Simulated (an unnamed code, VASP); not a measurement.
## Ti16N13O3 (random alloy of the rock-salt TiN-TiO line, x = 0.1875) in two plane-wave programs

Wanted: the spread between two codes on one cell, functional and k mesh. Of the first pair: The structure shown is the start of the unnamed-code relaxation below; VASP solves that cell, so the two are compared at the walk's first step.

Method: plane waves, with VASP 6.6.1 beside it; PBE, in the unnamed code.

### 1. The starting structure

The cell holds 64 atoms: 32 Ti, 26 N and 6 O. Cell: a = 8.511 Å, b = 8.511 Å, c = 8.511 Å, α = 90.0°, β = 90.0°, γ = 90.0°. It derives from TiN (rock-salt TiN-TiO), repeated 2×2×2. Rock-salt TiN-TiO: 64 atoms, 6 of 32 N sites given to O at random, cell and internal coordinates interpolated linearly between the end members (Vegard's rule); (so at first; earlier steps may have moved the atoms), displaced by a Gaussian of 0.02 A. Lattice constants are starting values near those of PBE.

Structure file:

```xyz
64
Lattice="8.5113 0.0000 0.0000 0.0000 8.5113 0.0000 0.0000 0.0000 8.5113" Properties=species:S:1:pos:R:3 pbc="T T T"
Ti    0.0325    8.4990    8.5007
Ti    0.0349    2.1126    2.1342
Ti    2.1214    8.5036    2.1505
Ti    2.1287    2.1395    8.4892
Ti    0.0180    8.4976    4.2532
Ti    8.4974    2.1199    6.3698
Ti    2.1054    0.0047    6.4167
Ti    2.1128    2.1617    4.2567
Ti    0.0024    4.2680    0.0060
Ti    8.5071    6.3952    2.1446
Ti    2.1128    4.2807    2.1381
Ti    2.1505    6.4138    0.0437
Ti    0.0032    4.2732    4.2619
Ti    0.0046    6.3987    6.3790
Ti    2.1318    4.2580    6.3700
Ti    2.1518    6.3872    4.2482
Ti    4.2487    0.0009    8.4989
Ti    4.2637    2.1397    2.1059
Ti    6.3781    0.0007    2.1003
Ti    6.3904    2.1016    8.5105
Ti    4.2551    8.4958    4.2811
Ti    4.2882    2.1345    6.3595
Ti    6.3589    0.0110    6.3993
Ti    6.3995    2.1288    4.2519
Ti    4.2662    4.2584    0.0015
Ti    4.2494    6.3348    2.1486
Ti    6.3807    4.2533    2.1282
Ti    6.3884    6.3775    0.0099
Ti    4.2995    4.2177    4.2427
Ti    4.2565    6.3789    6.4101
Ti    6.3580    4.2619    6.3935
Ti    6.3947    6.3883    4.2613
N     2.1064    0.0173    8.4652
N     2.1228    2.1571    2.0866
N     0.0229    2.1459    0.0100
N     2.1091    8.5059    4.2663
N     0.0148    8.5074    6.3657
N     8.4985    2.1316    4.2977
N     2.1208    4.2328    8.5043
N     2.1465    6.3892    2.1455
N     8.4834    6.3546    8.5012
N     2.0874    4.2495    4.2722
N     2.1238    6.3872    6.3916
N     0.0076    4.2581    6.4060
N     6.3974    8.5023    0.0245
N     6.3869    2.1426    2.1088
N     4.2619    0.0169    2.1106
N     6.4007    2.1242    6.3714
N     4.2431    0.0104    6.3606
N     4.2536    2.1452    4.2706
N     6.3958    4.2603    0.0136
N     6.4272    6.3923    2.1258
N     4.2332    4.2453    2.1079
N     4.2522    6.4032    0.0043
N     6.4015    4.3062    4.2507
N     6.3777    6.3971    6.3771
N     4.2815    4.2534    6.3711
N     4.2542    6.4067    4.2630
O     8.4893    8.5078    2.1103
O     2.1109    2.1144    6.3832
O     8.5053    4.2654    2.1263
O     8.4985    6.3920    4.2572
O     4.2233    2.1503    0.0082
O     6.4228    8.4741    4.2803
```

### 2. The unnamed code: relaxation, PBE

The unnamed code runs on its default PAW (the set named soft_2) files.

The two programs are compared at the cell with which this relaxation starts, whose forces are those of its first step.

The input, input.yaml:

```yaml
crystal:
  lattice:
    - [8.51128, 0.0, 0.0]
    - [0.0, 8.51128, 0.0]
    - [0.0, 0.0, 8.51128]
  atoms:
    - { symbol: Ti, position: [0.00382, 0.99856, 0.99876] }
    - { symbol: "N", position: [0.24748, 0.00203, 0.99459] }
    - { symbol: Ti, position: [0.0041, 0.24821, 0.25075] }
    - { symbol: "N", position: [0.24941, 0.25344, 0.24516] }
    - { symbol: Ti, position: [0.24924, 0.9991, 0.25266] }
    - { symbol: O, position: [0.99742, 0.99959, 0.24794] }
    - { symbol: Ti, position: [0.2501, 0.25137, 0.99741] }
    - { symbol: "N", position: [0.00269, 0.25212, 0.00118] }
    - { symbol: Ti, position: [0.00212, 0.99839, 0.49971] }
    - { symbol: "N", position: [0.2478, 0.99937, 0.50125] }
    - { symbol: Ti, position: [0.99837, 0.24907, 0.74839] }
    - { symbol: O, position: [0.24801, 0.24842, 0.74997] }
    - { symbol: Ti, position: [0.24737, 0.00055, 0.7539] }
    - { symbol: "N", position: [0.00174, 0.99955, 0.74791] }
    - { symbol: Ti, position: [0.24824, 0.25398, 0.50012] }
    - { symbol: "N", position: [0.9985, 0.25045, 0.50494] }
    - { symbol: Ti, position: [0.00028, 0.50145, 0.00071] }
    - { symbol: "N", position: [0.24917, 0.49732, 0.99918] }
    - { symbol: Ti, position: [0.99951, 0.75138, 0.25197] }
    - { symbol: "N", position: [0.25219, 0.75067, 0.25208] }
    - { symbol: Ti, position: [0.24823, 0.50294, 0.25121] }
    - { symbol: O, position: [0.9993, 0.50115, 0.24982] }
    - { symbol: Ti, position: [0.25266, 0.75357, 0.00514] }
    - { symbol: "N", position: [0.99672, 0.74661, 0.99881] }
    - { symbol: Ti, position: [0.00038, 0.50206, 0.50074] }
    - { symbol: "N", position: [0.24525, 0.49928, 0.50195] }
    - { symbol: Ti, position: [0.00054, 0.75179, 0.74948] }
    - { symbol: "N", position: [0.24953, 0.75044, 0.75096] }
    - { symbol: Ti, position: [0.25047, 0.50028, 0.74842] }
    - { symbol: "N", position: [0.00089, 0.50029, 0.75265] }
    - { symbol: Ti, position: [0.25282, 0.75044, 0.49912] }
    - { symbol: O, position: [0.9985, 0.751, 0.50018] }
    - { symbol: Ti, position: [0.49919, 0.0001, 0.99854] }
    - { symbol: "N", position: [0.75164, 0.99895, 0.00288] }
    - { symbol: Ti, position: [0.50095, 0.25139, 0.24743] }
    - { symbol: "N", position: [0.7504, 0.25174, 0.24776] }
    - { symbol: Ti, position: [0.74937, 8.0e-05, 0.24677] }
    - { symbol: "N", position: [0.50074, 0.00199, 0.24798] }
    - { symbol: Ti, position: [0.75082, 0.24692, 0.99991] }
    - { symbol: O, position: [0.4962, 0.25264, 0.00096] }
    - { symbol: Ti, position: [0.49994, 0.99818, 0.50299] }
    - { symbol: O, position: [0.75462, 0.99563, 0.5029] }
    - { symbol: Ti, position: [0.50382, 0.25079, 0.74718] }
    - { symbol: "N", position: [0.75203, 0.24957, 0.74858] }
    - { symbol: Ti, position: [0.74711, 0.00129, 0.75186] }
    - { symbol: "N", position: [0.49853, 0.00122, 0.74731] }
    - { symbol: Ti, position: [0.75188, 0.25011, 0.49956] }
    - { symbol: "N", position: [0.49976, 0.25204, 0.50176] }
    - { symbol: Ti, position: [0.50124, 0.50032, 0.00018] }
    - { symbol: "N", position: [0.75145, 0.50055, 0.0016] }
    - { symbol: Ti, position: [0.49927, 0.74428, 0.25244] }
    - { symbol: "N", position: [0.75514, 0.75104, 0.24976] }
    - { symbol: Ti, position: [0.74968, 0.49972, 0.25004] }
    - { symbol: "N", position: [0.49736, 0.49878, 0.24766] }
    - { symbol: Ti, position: [0.75058, 0.7493, 0.00116] }
    - { symbol: "N", position: [0.49959, 0.75232, 0.0005] }
    - { symbol: Ti, position: [0.50515, 0.49554, 0.49848] }
    - { symbol: "N", position: [0.75212, 0.50594, 0.49942] }
    - { symbol: Ti, position: [0.5001, 0.74947, 0.75313] }
    - { symbol: "N", position: [0.74932, 0.7516, 0.74925] }
    - { symbol: Ti, position: [0.74701, 0.50074, 0.75118] }
    - { symbol: "N", position: [0.50304, 0.49974, 0.74855] }
    - { symbol: Ti, position: [0.75132, 0.75057, 0.50066] }
    - { symbol: "N", position: [0.49983, 0.75273, 0.50087] }
kpoints:
  mp_grid: { grid: [2, 2, 2] }
hamiltonian:
  xc: pbe
scf:
  occupations: { method: fermi_dirac, width: 0.1 }
output:
  forces: true
relax:
  f_tol: 0.04
  max_steps: 150
  cell: {}
```

Launch:

```
> dft run input.yaml --threads 4 --pin off --max-ram 8192MiB --backend cpu --events-out ev --progress --plain --runs-dir out
```

Numbers of over 12 decimals in the logs are rounded to 6 here.

What it wrote:

```text
Engine: dft, aarch64-unknown-linux-gnu
Pseudopotentials: kind: paw
Pseudopotential: Ti, paw, valence charge 12, recommended cutoff 420 eV (normal), Ti.paw
Pseudopotential: N, paw, valence charge 5, recommended cutoff 420 eV (normal), N.paw
Pseudopotential: O, paw, valence charge 6, recommended cutoff 420 eV (normal), O.paw
Functional definition: PBE
  parameter kappa = 0.804
  parameter beta = 0.066725
  exchange = pbe_x(kappa = kappa, mu = beta*pi^2/3)
  correlation = pbe_c(beta = beta)
Crystal: 64 atoms, lattice volume = 616.573 Å³
Basis set: ecut = 420 eV, 12053 PW (Γ), exchange–correlation on 120×120×120 points (8 copies of the dense FFT grid, shifted against one another)
Bands: 339, of which v1, the nominal top of the filled ones, is band 275 counted from 1 (274 counted from 0)
Symmetry: 1 space group operations
Space group: P1 (ITA 1), of the structure as read, at distance tolerance 8.5e-5 Å
k-points: 8
Non-local potential: Ti, projectors of the file, l = 0: 3, l = 1: 2, l = 2: 3, l = 3: 1
Non-local potential: N, projectors of the file, l = 0: 2, l = 1: 2, l = 2: 1
Non-local potential: O, projectors of the file, l = 0: 2, l = 1: 2, l = 2: 1
PAW form: soft (Blöchl's): semilocal exchange-correlation on the pseudo side does not see the compensation charge
PAW one-centre angular grid: Ti, 590 points (default); XC on 64 Gauss nodes
PAW one-centre angular grid: N, 110 points (default); XC on 64 Gauss nodes
PAW one-centre angular grid: O, 110 points (default); XC on 64 Gauss nodes
Initial density: superposition of atomic densities (neutral atoms: chi_scale 0, normalization atom), corrected by the library's trained network
Initial wavefunctions: pseudopotential atomic-orbital guess
Functional: x = pbe(κ = 0.804, μ = 0.219515), c = pbe(β = 0.066725)
SCF iter   1: F=—  HF=-93481.810586 eV  |F-HF|=—  |Δ(HF+E_count)|=         —  Δρ=3.81e-3  dr2=2.02e-1  ethr=1.77e-3  ⟨swp⟩=4.0  Hψ=9780  notcnv=0
preconditioner: auto → Kerker (q_TF=auto, 2.677 Å⁻¹)  [metal: Δε(μ)=0.043 eV  Ē_g=8.656 eV  σ=0.100 eV  W_gap=0.11  n_scr=202 (ndim 8)  ℏωp=25.6 eV  f_vac=0.000  D(μ)=21.08/eV (n_scr^D=170)]
SCF iter   2: F=—  HF=-93481.793292 eV  |F-HF|=—  |Δ(HF+E_count)|=   1.73e-2  Δρ=1.74e-3  dr2=6.49e-2  ethr=3.66e-5  ⟨swp⟩=1.1  Hψ=3124  notcnv=0
SCF iter   3: F=—  HF=-93481.788793 eV  |F-HF|=—  |Δ(HF+E_count)|=   4.50e-3  Δρ=5.03e-4  dr2=7.95e-3  ethr=1.18e-5  ⟨swp⟩=1.4  Hψ=2858  notcnv=0
SCF iter   4: F=—  HF=-93481.787447 eV  |F-HF|=—  |Δ(HF+E_count)|=   1.35e-3  Δρ=2.05e-4  dr2=4.98e-4  ethr=1.44e-6  ⟨swp⟩=2.0  Hψ=3616  notcnv=0
SCF iter   5: F=—  HF=-93481.787347 eV  |F-HF|=—  |Δ(HF+E_count)|=   9.99e-5  Δρ=5.19e-5  dr2=2.27e-5  ethr=9.06e-8  ⟨swp⟩=2.0  Hψ=4020  notcnv=0
SCF iter   6: F=—  HF=-93481.780603 eV  |F-HF|=—  |Δ(HF+E_count)|=   6.74e-3  Δρ=3.53e-5  dr2=5.70e-6  ethr=4.13e-9  ⟨swp⟩=3.0  Hψ=5288  notcnv=0
SCF iter   7: F=—  HF=-93481.780603 eV  |F-HF|=—  |Δ(HF+E_count)|=   5.22e-7  Δρ=1.00e-5  dr2=4.40e-7  ethr=1.04e-9  ⟨swp⟩=2.0  Hψ=3845  notcnv=0
SCF iter   8: F=-93481.780603 eV  HF=-93481.780603 eV  |F-HF|=2.42e-8  |Δ(HF+E_count)|=   1.43e-8  Δρ=2.02e-6  dr2=3.75e-8  ethr=1.82e-11  ⟨swp⟩=4.0  Hψ=8099  notcnv=0
SCF 1 converged in 8 iterations: F = -93481.780603 eV  dr2 = 3.75e-8
  greatest PAW one-centre occupation: 0.999 electrons in one spin orbital (limit 2), on the Ti atom at site 54 (counted from 0), in its partial waves of l = 0
relax step   1: F+E_penalty+E_count = -93481.78060326 eV  Δ(F+E_penalty+E_count) = +0.000e0 eV  max|allowed force component| = 1.444e0 eV/Å  Δτ_max = 0.0000 Å  P = -0.536 GPa  Ω = 616.573 Å³  (8 SCF iters, dr2 threshold 1.00e-7 eV, accepted)
Crystal: 64 atoms, lattice volume = 614.945 Å³
Basis set: ecut = 420 eV, 11981 PW (Γ), exchange–correlation on 120×120×120 points (8 copies of the dense FFT grid, shifted against one another)
Initial density: handed on by an earlier stage of this run
Initial wavefunctions: those handed on with the density
iter 1 solved again at ethr=4.54e-4 eV; its pass at ethr=3.10e-3 eV (dr2=2.50e0 eV) is discarded
SCF iter   1: F=—  HF=-93483.325630 eV  |F-HF|=—  |Δ(HF+E_count)|=         —  Δρ=1.13e-2  dr2=2.51e0  ethr=4.54e-4  ⟨swp⟩=1.0  Hψ=11799  notcnv=0
preconditioner: auto → Kerker (q_TF=auto, 2.678 Å⁻¹)  [metal: Δε(μ)=0.038 eV  Ē_g=8.697 eV  σ=0.100 eV  W_gap=0.10  n_scr=202 (ndim 8)  ℏωp=25.7 eV  f_vac=0.000  D(μ)=19.73/eV (n_scr^D=146)]
SCF iter   2: F=—  HF=-93483.183726 eV  |F-HF|=—  |Δ(HF+E_count)|=   1.42e-1  Δρ=5.59e-3  dr2=8.39e-1  ethr=4.54e-4  ⟨swp⟩=2.0  Hψ=2909  notcnv=0
SCF iter   3: F=—  HF=-93483.097796 eV  |F-HF|=—  |Δ(HF+E_count)|=   8.59e-2  Δρ=1.62e-3  dr2=6.64e-2  ethr=1.53e-4  ⟨swp⟩=2.0  Hψ=2792  notcnv=0
SCF iter   4: F=—  HF=-93483.086519 eV  |F-HF|=—  |Δ(HF+E_count)|=   1.13e-2  Δρ=8.68e-4  dr2=7.76e-3  ethr=1.21e-5  ⟨swp⟩=2.1  Hψ=3793  notcnv=0
[...]
atom  12  O      0.00091545     0.00245080     0.01758220
  atom  13  Ti     0.01718113    -0.00839698    -0.00838379
  atom  14  N      0.00041608    -0.00008197     0.00146170
  atom  15  Ti     0.00892378    -0.00244039     0.00853329
  atom  16  N      0.00339756    -0.00021103    -0.00319024
  atom  17  Ti     0.00007742    -0.01194215     0.00172234
  atom  18  N      0.00276684     0.00045609    -0.00263453
  atom  19  Ti    -0.00111113    -0.00438733    -0.00159380
  atom  20  N     -0.00229924     0.00201930    -0.00263972
  atom  21  Ti    -0.00744527    -0.00547643     0.00511095
  atom  22  O      0.00030866     0.00555893    -0.01184961
  atom  23  Ti     0.00710977     0.00513900    -0.00740940
  atom  24  N     -0.00117990    -0.00513404     0.00002081
  atom  25  Ti    -0.00789837     0.01579364    -0.00905751
  atom  26  N     -0.00423819     0.00090860     0.00093888
  atom  27  Ti    -0.00090745     0.00861584     0.00502407
  atom  28  N      0.00123315     0.00396146     0.00436866
  atom  29  Ti    -0.00219391     0.00625482    -0.00480811
  atom  30  N     -0.00033402     0.00144364     0.00265379
  atom  31  Ti     0.01207073    -0.00357583     0.00876798
  atom  32  O      0.00157013    -0.00625794    -0.00782646
  atom  33  Ti     0.00469184     0.00135090     0.00223617
  atom  34  N      0.00369776    -0.00262664    -0.00150982
  atom  35  Ti    -0.00062218     0.01130246     0.00199878
[...]
atom  57  Ti     0.00504318    -0.01046780     0.00269453
  atom  58  N     -0.00061670     0.00288492    -0.00067396
  atom  59  Ti    -0.00271480    -0.00705609    -0.01057607
  atom  60  N      0.00316366     0.00139503     0.00063407
  atom  61  Ti     0.00628184    -0.00282250    -0.00771169
  atom  62  N     -0.00023112     0.00096705     0.00187963
  atom  63  Ti    -0.00559353    -0.00341331     0.00481630
  atom  64  N     -0.00306398     0.00314839    -0.00063964
  max |Σ_I F_I| component: 4.20e-5 eV/Å
--- Stress (GPa, compression-positive) ---
        0.029326       0.000348      -0.002479
        0.000348       0.013799       0.009432
       -0.002479       0.009432       0.034416
  P = ⅓ Tr σ = 0.0258 GPa (0.258 kbar)
--- Relaxed structure (6 steps of the walk, 6 accepted, 1 SCFs on fresh bases) ---
  F+E_penalty+E_count = -93484.13253505 eV   max|allowed force component| = 2.386e-2 eV/Å   (the final SCF, on the basis selected at the relaxed cell)
  cell:  # Å, volume = 619.0050 Å³
    - [8.525482, 0.00575646, -0.00112302]
    - [0.00575646, 8.515922, -0.0016567]
    - [-0.00112302, -0.0016567, 8.525968]
  atoms:
    - { symbol: Ti, position: [0.00305627, 1.001037, 0.990238] }
    - { symbol: N, position: [0.250383, 0.00256184, 1.000074] }
    - { symbol: Ti, position: [-0.00283223, 0.251227, 0.251351] }
    - { symbol: N, position: [0.248895, 0.250459, 0.249974] }
    - { symbol: Ti, position: [0.262159, 0.997976, 0.248333] }
    - { symbol: O, position: [0.998190, 0.999015, 0.254342] }
    - { symbol: Ti, position: [0.238322, 0.251341, 1.012959] }
    - { symbol: N, position: [0.000389179, 0.250452, 0.0012099] }
    - { symbol: Ti, position: [0.012123, 1.011750, 0.512115] }
    - { symbol: N, position: [0.249424, 1.001370, 0.501074] }
    - { symbol: Ti, position: [0.988294, 0.249592, 0.750436] }
    - { symbol: O, position: [0.252782, 0.250424, 0.752557] }
    - { symbol: Ti, position: [0.251858, -0.012366, 0.751732] }
    - { symbol: N, position: [0.00127204, 1.000991, 0.749524] }
    - { symbol: Ti, position: [0.249280, 0.252979, 0.488215] }
    - { symbol: N, position: [1.001191, 0.249875, 0.502406] }
    - { symbol: Ti, position: [0.00181226, 0.499697, -0.011257] }
    - { symbol: N, position: [0.250179, 0.498259, 1.000197] }
    - { symbol: Ti, position: [0.997688, 0.750165, 0.237344] }
    - { symbol: N, position: [0.247329, 0.750516, 0.251333] }
    - { symbol: Ti, position: [0.263142, 0.502567, 0.248903] }
    - { symbol: O, position: [1.000000, 0.502254, 0.252258] }
    - { symbol: Ti, position: [0.248467, 0.749374, 0.00336523] }
    - { symbol: N, position: [0.999608, 0.750347, 1.000266] }
    - { symbol: Ti, position: [0.00378791, 0.489804, 0.512863] }
    - { symbol: N, position: [0.248750, 0.500465, 0.499970] }
    - { symbol: Ti, position: [-0.00288578, 0.751071, 0.761468] }
    - { symbol: N, position: [0.249054, 0.750109, 0.748676] }
    - { symbol: Ti, position: [0.252480, 0.512601, 0.750637] }
    - { symbol: N, position: [0.00162227, 0.499663, 0.749879] }
    - { symbol: Ti, position: [0.261252, 0.748530, 0.496944] }
    - { symbol: O, position: [0.998552, 0.752950, 0.498318] }
    - { symbol: Ti, position: [0.497144, -0.011089, 0.996731] }
    - { symbol: N, position: [0.748761, 1.001373, 0.000587778] }
    - { symbol: Ti, position: [0.502399, 0.249275, 0.260855] }
    - { symbol: N, position: [0.750123, 0.248879, 0.250653] }
    - { symbol: Ti, position: [0.737575, -6.251473959199917e-5, 0.237569] }
    - { symbol: N, position: [0.500508, 0.00107024, 0.248907] }
    - { symbol: Ti, position: [0.761220, 0.252989, 1.003507] }
    - { symbol: O, position: [0.498288, 0.250412, -0.00186618] }
    - { symbol: Ti, position: [0.489804, 1.001211, 0.503118] }
    - { symbol: O, position: [0.755026, 0.998067, 0.497853] }
    - { symbol: Ti, position: [0.512296, 0.248394, 0.738808] }
    - { symbol: N, position: [0.749512, 0.248856, 0.749184] }
    - { symbol: Ti, position: [0.748538, -0.00140008, 0.762242] }
    - { symbol: N, position: [0.500176, 0.00183259, 0.750121] }
    - { symbol: Ti, position: [0.752077, 0.262878, 0.496680] }
    - { symbol: N, position: [0.501215, 0.249265, 0.500591] }
    - { symbol: Ti, position: [0.498124, 0.511148, -0.00421654] }
    - { symbol: N, position: [0.749609, 0.499320, 0.000771839] }
    - { symbol: Ti, position: [0.501545, 0.750966, 0.250418] }
    - { symbol: N, position: [0.751892, 0.751367, 0.251852] }
    - { symbol: Ti, position: [0.736774, 0.500482, 0.246422] }
    - { symbol: N, position: [0.499903, 0.499102, 0.248216] }
    - { symbol: Ti, position: [0.751166, 0.747425, 0.00172171] }
    - { symbol: N, position: [0.499755, 0.750000, -0.000691488] }
    - { symbol: Ti, position: [0.497649, 0.499176, 0.503716] }
    - { symbol: N, position: [0.752249, 0.501270, 0.498329] }
    - { symbol: Ti, position: [0.503353, 0.751233, 0.748813] }
    - { symbol: N, position: [0.751327, 0.751350, 0.747140] }
    - { symbol: Ti, position: [0.747944, 0.502002, 0.752694] }
    - { symbol: N, position: [0.499305, 0.497989, 0.750754] }
    - { symbol: Ti, position: [0.739846, 0.737895, 0.497562] }
    - { symbol: N, position: [0.501322, 0.750419, 0.499569] }
```

It took 5.7 min on 4 threads of Arm Neoverse V1, shared host; peak memory 4.9 GiB.

(Part 1 of 2 ends here.)

[Lines on the potential files, build, host, timing and source positions are cut from VASP's logs without a mark.]

[Logs are printed without paths, hosts, clocks, repeated set-up lines and the standing remarks that a program may print on its own settings, such as how far it seeks lower states.]

[Hosts, paths, dates, database ids (printed as entryN), source tags and the programs' standing remarks are cut or masked in the printed files.]

[VASP runs that did not converge can be left out without a line of their own.]
